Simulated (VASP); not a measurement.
A convergence study with VASP on Re (hcp): one setting is varied, all else stays as given below, so the limit is that of these other settings.

```
CELL_PARAMETERS angstrom
      1.38000    -2.39023     0.00000
      1.38000     2.39023     0.00000
      0.00000     0.00000     4.46000
ATOMIC_POSITIONS crystal
  Re 0.33333 0.66667 0.25000
  Re 0.66667 0.33333 0.75000
```

Method: LDA (Ceperley-Alder, Perdew-Zunger), VASP's LDA PAW potentials (set 64) (plane waves; VASP). The tightest run used: 550 eV cut-off, 25×25×13 Γ-centred mesh, tetrahedra with Blöchl corrections, potentials Re.

The settings run are 3×3×2 mesh; 4×4×2 mesh; 5×5×3 mesh; 6×6×3 mesh; 7×7×4 mesh; 8×8×4 mesh; 9×9×5 mesh; 10×10×5 mesh; 11×11×6 mesh; 12×12×6 mesh; 13×13×7 mesh; 14×14×7 mesh; 15×15×8 mesh; 16×16×8 mesh; 17×17×9 mesh; 18×18×10 mesh; 19×19×10 mesh; 20×20×11 mesh; 21×21×11 mesh; 22×22×12 mesh; 23×23×12 mesh; 24×24×13 mesh; 25×25×13 mesh. From which on does the energy per atom stay within 0.005 eV/atom of the tightest run?

From 9×9×5 mesh on: it is off by 0.0015 there and by no more than 0.005 in any finer run, while 8×8×4 mesh is off by 0.0058.
| setting | E (eV/atom) | pressure (GPa) | irreducible k-points | difference judged (eV/atom) |
|---|---|---|---|---|
| 3×3×2 mesh | -13.4246 | 0.14 | 6 | 0.3314 |
| 4×4×2 mesh | -13.6735 | -8.55 | 8 | 0.0824 |
| 5×5×3 mesh | -13.7844 | -9.56 | 10 | 0.0284 |
| 6×6×3 mesh | -13.8022 | -9.13 | 14 | 0.0462 |
| 7×7×4 mesh | -13.7546 | -8.93 | 24 | 0.0014 |
| 8×8×4 mesh | -13.7501 | -8.46 | 30 | 0.0058 |
| 9×9×5 mesh | -13.7574 | -8.47 | 36 | 0.0015 |
| 10×10×5 mesh | -13.7590 | -8.75 | 42 | 0.0030 |
| 11×11×6 mesh | -13.7543 | -8.60 | 64 | 0.0017 |
| 12×12×6 mesh | -13.7537 | -8.61 | 76 | 0.0023 |
| 13×13×7 mesh | -13.7574 | -8.71 | 84 | 0.0015 |
| 14×14×7 mesh | -13.7579 | -8.66 | 96 | 0.0020 |
| 15×15×8 mesh | -13.7559 | -8.64 | 135 | 0.0001 |
| 16×16×8 mesh | -13.7556 | -8.66 | 150 | 0.0004 |
| 17×17×9 mesh | -13.7567 | -8.70 | 165 | 0.0007 |
| 18×18×10 mesh | -13.7557 | -8.70 | 222 | 0.0003 |
| 19×19×10 mesh | -13.7558 | -8.74 | 240 | 0.0001 |
| 20×20×11 mesh | -13.7566 | -8.74 | 264 | 0.0006 |
| 21×21×11 mesh | -13.7563 | -8.75 | 288 | 0.0004 |
| 22×22×12 mesh | -13.7561 | -8.75 | 364 | 0.0001 |
| 23×23×12 mesh | -13.7561 | -8.74 | 392 | 0.0002 |
| 24×24×13 mesh | -13.7560 | -8.74 | 427 | 0.0001 |
| 25×25×13 mesh | -13.7560 | -8.74 | 455 | 0.0000 |

The compound is Re in the hcp structure. The cell was not relaxed at this level.
